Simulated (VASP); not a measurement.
Given:

```
CsSnI3
1.0
    6.19897     0.00000     0.00000
    0.00000     6.19897     0.00000
    0.00000     0.00000     6.19897
Cs Sn I
1 1 3
Direct
  0.00000   0.00000   0.00000
  0.50000   0.50000   0.50000
  0.50000   0.00000   0.50000
  0.00000   0.50000   0.50000
  0.50000   0.50000   0.00000
```

Calculation: PBE GGA with D4 dispersion, VASP's PBE PAW potentials (set 64) (plane waves; VASP). Run with 520 eV cut-off, 4×4×4 Γ-centred mesh, tetrahedra with Blöchl corrections, potentials Cs_sv Sn_d I.

Unless said otherwise, spin-orbit coupling is left out, though it shifts the bands of the heavy elements here.

### Question
Tabulate the total density of states (states/eV per cell) at single energies some 0.5 to 0.6 eV apart (eV; zero at the valence-band maximum or, without a gap, the Fermi level).

### Answer

```
E (eV) | DOS (states/eV)
    -9.91 |  0.00
    -9.30 |  0.00
    -8.80 |  0.00
    -8.19 | ### 0.66
    -7.69 | ########## 2.16
    -7.08 | #### 0.78
    -6.48 |  0.04
    -5.98 |  0.00
    -5.37 |  0.00
    -4.77 | # 0.32
    -4.26 | ############# 2.91
    -3.66 | ###################### 4.75
    -3.05 | ############## 3.13
    -2.55 | ############################## 6.63
    -1.94 | ######################## 5.24
    -1.44 | ######## 1.67
    -0.84 | ## 0.43
    -0.23 |  0.02
     0.27 |  0.00
     0.88 | ####### 1.44
     1.38 | ###### 1.36
     1.99 | ###### 1.32
     2.59 | ################### 4.25
     3.09 | ######### 2.06
     3.70 | ##################### 4.73
```
The rows are point samples, not averages over the intervals: narrow peaks between them are missed, so a zero row doesn't rule out states nearby, and the rows can't be summed to count electrons. The 4×4×4 mesh is also coarse for a density of states, so the heights are rough.

Within 2 eV below the valence-band maximum the largest weight inside VASP's projection spheres is I p, then Sn s.

The compound is CsSnI3 in the cubic perovskite structure, the ideal cubic form; the compound distorts at low or room temperature. It was relaxed first.
